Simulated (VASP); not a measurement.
A cell of Hf (hcp) near equilibrium:

```
Hf
1.0
    1.60046    -2.77208     0.00000
    1.60046     2.77208     0.00000
    0.00000     0.00000     5.05871
Hf
2
Cartesian
  1.60046   0.92403   1.26468
  1.60046  -0.92403   3.79404
```

Level of theory: PBE GGA, VASP's PBE PAW potentials (set 64) (plane waves; VASP).

```tsv
run	ΔE (meV/atom)	σxx	σyy	σzz	largest shear component, with its sign (GPa)	largest force (eV/Å)
as it is	0.0	-0.03	-0.03	0.10	0.00	0.000
after one change	53.6	-9.01	-4.23	-9.00	0.00	0.084
```
Stress is in GPa, positive when the cell is compressed.

Task: Which change was made?
(A) uniaxial strain of -4.0 % along y with the ions relaxed
(B) biaxial strain of +4.0 % in the xz plane
(C) uniaxial strain of -3.0 % along y
(D) isotropic strain of -4.0 %

Result: B, biaxial strain of +4.0 % in the xz plane

The compound is Hf in the hcp structure.
